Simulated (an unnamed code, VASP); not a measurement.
# Ta71Sb (Sb in Ta(100), 2x2): VASP beside the unnamed code, part 2 of 2

Wanted: the spread between two codes on one cell, functional and k mesh. The structure shown is the start of the unnamed-code relaxation below; VASP solves that cell, so the two are compared at the walk's first step.

VASP 6.6.1 and the unnamed code.

So far: The structure; the unnamed code: relaxation, PBE.

## Step 3: VASP: single point, PBE, start cell

Level of this step: PBE; plane waves and PAW (Ta_pv, Sb) (VASP).

The same cell, functional, mesh and smearing now go to VASP, with its own data sets.

Lines of VASP's logs that name or quote its potential files are left out.

INCAR reads:

```
SYSTEM = Ta71Sb
PREC = Accurate
ENCUT = 400
EDIFF = 1E-06
NELM = 120
ISMEAR = -1
SIGMA = 0.1
LREAL = Auto
ALGO = Normal
GGA = PE
NBANDS = 456
LASPH = .TRUE.
LORBIT = 11
LWAVE = .FALSE.
LCHARG = .FALSE.
ISIF = 2
GGA_COMPAT = .FALSE.
KPAR = 4
```

POSCAR reads:

```
Ta71Sb
1.0
    6.6051200000      0.0000000000      0.0000000000
    0.0000000000      6.6051200000      0.0000000000
    0.0000000000      0.0000000000     29.7230400000
Ta Sb
71 1
Direct
    1.0000000000      1.0000000000      0.0277777778
    1.0000000000      0.5000000000      0.0277777778
    0.5000000000      1.0000000000      0.0277777778
    0.5000000000      0.5000000000      0.0277777778
    0.2500000000      0.2500000000      0.0833333333
    0.2500000000      0.7500000000      0.0833333333
    0.7500000000      0.2500000000      0.0833333333
    0.7500000000      0.7500000000      0.0833333333
    1.0000000000      1.0000000000      0.1388888889
    1.0000000000      0.5000000000      0.1388888889
    0.5000000000      1.0000000000      0.1388888889
    0.5000000000      0.5000000000      0.1388888889
    0.2500000000      0.2500000000      0.1944444444
    0.2500000000      0.7500000000      0.1944444444
    0.7500000000      0.2500000000      0.1944444444
    0.7500000000      0.7500000000      0.1944444444
    1.0000000000      1.0000000000      0.2500000000
    1.0000000000      0.5000000000      0.2500000000
    0.5000000000      1.0000000000      0.2500000000
    0.5000000000      0.5000000000      0.2500000000
    0.2500000000      0.2500000000      0.3055555556
    0.2500000000      0.7500000000      0.3055555556
    0.7500000000      0.2500000000      0.3055555556
    0.7500000000      0.7500000000      0.3055555556
    1.0000000000      1.0000000000      0.3611111111
    1.0000000000      0.5000000000      0.3611111111
    0.5000000000      1.0000000000      0.3611111111
    0.5000000000      0.5000000000      0.3611111111
    0.2500000000      0.2500000000      0.4166666667
    0.2500000000      0.7500000000      0.4166666667
    0.7500000000      0.2500000000      0.4166666667
    0.7500000000      0.7500000000      0.4166666667
    1.0000000000      1.0000000000      0.4722222222
    1.0000000000      0.5000000000      0.4722222222
    0.5000000000      1.0000000000      0.4722222222
    0.5000000000      0.5000000000      0.4722222222
    0.2500000000      0.7500000000      0.5277777778
    0.7500000000      0.2500000000      0.5277777778
    0.7500000000      0.7500000000      0.5277777778
    1.0000000000      1.0000000000      0.5833333333
    1.0000000000      0.5000000000      0.5833333333
    0.5000000000      1.0000000000      0.5833333333
    0.5000000000      0.5000000000      0.5833333333
    0.2500000000      0.2500000000      0.6388888889
    0.2500000000      0.7500000000      0.6388888889
    0.7500000000      0.2500000000      0.6388888889
    0.7500000000      0.7500000000      0.6388888889
    1.0000000000      1.0000000000      0.6944444444
    1.0000000000      0.5000000000      0.6944444444
    0.5000000000      1.0000000000      0.6944444444
    0.5000000000      0.5000000000      0.6944444444
    0.2500000000      0.2500000000      0.7500000000
    0.2500000000      0.7500000000      0.7500000000
    0.7500000000      0.2500000000      0.7500000000
    0.7500000000      0.7500000000      0.7500000000
    1.0000000000      1.0000000000      0.8055555556
    1.0000000000      0.5000000000      0.8055555556
    0.5000000000      1.0000000000      0.8055555556
    0.5000000000      0.5000000000      0.8055555556
    0.2500000000      0.2500000000      0.8611111111
    0.2500000000      0.7500000000      0.8611111111
    0.7500000000      0.2500000000      0.8611111111
    0.7500000000      0.7500000000      0.8611111111
    1.0000000000      1.0000000000      0.9166666667
    1.0000000000      0.5000000000      0.9166666667
    0.5000000000      1.0000000000      0.9166666667
    0.5000000000      0.5000000000      0.9166666667
    0.2500000000      0.2500000000      0.9722222222
    0.2500000000      0.7500000000      0.9722222222
    0.7500000000      0.2500000000      0.9722222222
    0.7500000000      0.7500000000      0.9722222222
    0.2500000000      0.2500000000      0.5277777778
```

KPOINTS reads:

```
Automatic mesh
0
Gamma
4 4 1
0 0 0
```

PAW data sets: Ta_pv and Sb (PBE family, release 64).

On the command line:

```
$ mpirun -np 8 vasp_std
```

Numbers of over 12 decimals in the logs are rounded to 6 here.

Output:

```text
[banner, memory and clock lines left out]
running    8 mpi-ranks, on    1 nodes
[...]
|                                                                             |
|           W    W    AA    RRRRR   N    N  II  N    N   GGGG   !!!           |
|           W    W   A  A   R    R  NN   N  II  NN   N  G    G  !!!           |
|           W    W  A    A  R    R  N N  N  II  N N  N  G       !!!           |
|           W WW W  AAAAAA  RRRRR   N  N N  II  N  N N  G  GGG   !            |
|           WW  WW  A    A  R   R   N   NN  II  N   NN  G    G                |
|           W    W  A    A  R    R  N    N  II  N    N   GGGG   !!!           |
|                                                                             |
|     For optimal performance we recommend to set                             |
|       NCORE = 2 up to number-of-cores-per-socket                            |
|     NCORE specifies how many cores store one orbital (NPAR=cpu/NCORE).      |
|     This setting can greatly improve the performance of VASP for DFT.       |
|     The default, NCORE=1 might be grossly inefficient on modern             |
|     multi-core architectures or massively parallel machines. Do your        |
|     Unfortunately you need to use the default for GW and RPA                |
|     calculations (for HF NCORE is supported but not extensively tested      |
|     yet).                                                                   |
|                                                                             |

 LDA part: xc-table for (Slater+PW92), standard interpolation
 POSCAR, INCAR and KPOINTS ok, starting setup
[...]
entering main loop
       N       E                     dE             d eps       ncg     rms          rms(c)
DAV:   1     0.807314109516E+04    0.80731E+04   -0.37271E+05  5480   0.150E+03
DAV:   2    -0.323591660303E+03   -0.83967E+04   -0.81912E+04  5552   0.501E+02
DAV:   3    -0.847849144748E+03   -0.52426E+03   -0.48751E+03  6832   0.103E+02
DAV:   4    -0.875993637195E+03   -0.28144E+02   -0.26121E+02  6472   0.185E+01
[...]
DAV:  32    -0.843959786732E+03    0.12900E-04   -0.12146E-05  5880   0.781E-03    0.582E-02
DAV:  33    -0.843959774335E+03    0.12396E-04   -0.97910E-06  5512   0.104E-02    0.215E-02
DAV:  34    -0.843959775080E+03   -0.74416E-06   -0.36782E-06  4624   0.436E-03
   1 F= -.84395978E+03 E0= -.84247159E+03  d E =-.297638E+01
```

Parts of OUTCAR (step 3):

```text
 POSITION                                       TOTAL-FORCE (eV/Angst)
 -----------------------------------------------------------------------------------
      0.00000      0.00000      0.82564         0.009017      0.009017      0.000000
      0.00000      3.30256      0.82564         0.009017     -0.009017      0.000000
      3.30256      0.00000      0.82564        -0.009017      0.009017      0.000000
      3.30256      3.30256      0.82564        -0.009017     -0.009017      0.000000
      1.65128      1.65128      2.47692        -0.000000      0.000000     -0.003987
      1.65128      4.95384      2.47692        -0.000000      0.000000      0.003678
      4.95384      1.65128      2.47692        -0.000000      0.000000      0.003678
      4.95384      4.95384      2.47692        -0.000000      0.000000      0.019750
      0.00000      0.00000      4.12820        -0.001234     -0.001234     -0.017584
      0.00000      3.30256      4.12820        -0.001234      0.001234     -0.017584
      3.30256      0.00000      4.12820         0.001234     -0.001234     -0.017584
      3.30256      3.30256      4.12820         0.001234      0.001234     -0.017584
      1.65128      1.65128      5.77948        -0.000000      0.000000      0.028441
      1.65128      4.95384      5.77948        -0.000000      0.000000      0.007608
[...]
-----------------------------------------------------------------------------------
    total drift:                                0.000000      0.000000     -0.000005

  FREE ENERGIE OF THE ION-ELECTRON SYSTEM (eV)
  ---------------------------------------------------
  free  energy   TOTEN  =      -843.9597750796 eV

  energy  without entropy=     -840.9833994371  energy(sigma->0) =     -842.47158726
```

The run ends at a pressure of 3.55 GPa, with forces up to 0.71 eV/Å.

## Step 4: Differences

Known differences besides the potentials themselves: the data sets hold 938 valence electrons in the unnamed code (on its PAW soft_1 files) and 786 in VASP; the cutoff is 420 eV in the unnamed code and 400 eV in VASP (PREC = Accurate, projectors in real space). Total energies have different zeros and are not compared.

Forces on 10 of the 72 atoms, those with the largest forces and the largest differences (eV/Å; atoms numbered as in POSCAR):

```csv
atom,"unnamed code x, y, z","VASP x, y, z"
Ta32,"0.000, 0.000, -0.280","0.000, 0.000, -0.270"
Ta34,"-0.431, 0.431, -0.352","-0.433, 0.433, -0.353"
Ta35,"0.431, -0.431, -0.352","0.433, -0.433, -0.353"
Ta36,"0.431, 0.431, -0.352","0.433, 0.433, -0.353"
Ta40,"-0.431, -0.431, 0.352","-0.433, -0.433, 0.353"
Ta41,"-0.431, 0.431, 0.352","-0.433, 0.433, 0.353"
Ta42,"0.431, -0.431, 0.352","0.433, -0.433, 0.353"
Ta43,"0.431, 0.431, 0.352","0.433, 0.433, 0.353"
Ta44,"0.000, 0.000, 0.075","0.000, 0.000, 0.071"
Ta47,"0.000, 0.000, 0.280","0.000, 0.000, 0.270"
```

The forces differ by 1.3 meV/Å r.m.s., which is 0.9 % of the r.m.s. force of 0.142 eV/Å (both taken over all components). VASP's last cycles still show a density residual of 2e-03, so its state may not be settled.

## Step 5: What came out

* r.m.s. force difference (single point, PBE, start cell): 1.3 meV/Å

In words: The r.m.s. force difference is 1.3 meV/Å (single point, PBE, start cell), within the 12 meV/Å picked in this series as the mark of a large difference. The data sets hold unlike numbers of valence electrons (938 in the unnamed code and 786 in VASP), so part of the differences may come from the potentials. VASP runs on this material, other cells and data sets included, that failed, so that no pair exists: single point, PBE (timeout). Such differences can come from data sets, numerical settings and the points named under the comparisons, not from the functional's error against experiment.

[Lines on the potential files, build, host, timing and source positions are cut from VASP's logs without a mark.]

[Logs are printed without paths, hosts, clocks, repeated set-up lines and the standing remarks that a program may print on its own settings, such as how far it seeks lower states.]

[Hosts, paths, dates, database ids (printed as entryN), source tags and the programs' standing remarks are cut or masked in the printed files.]

[VASP runs that did not converge can be left out without a line of their own.]
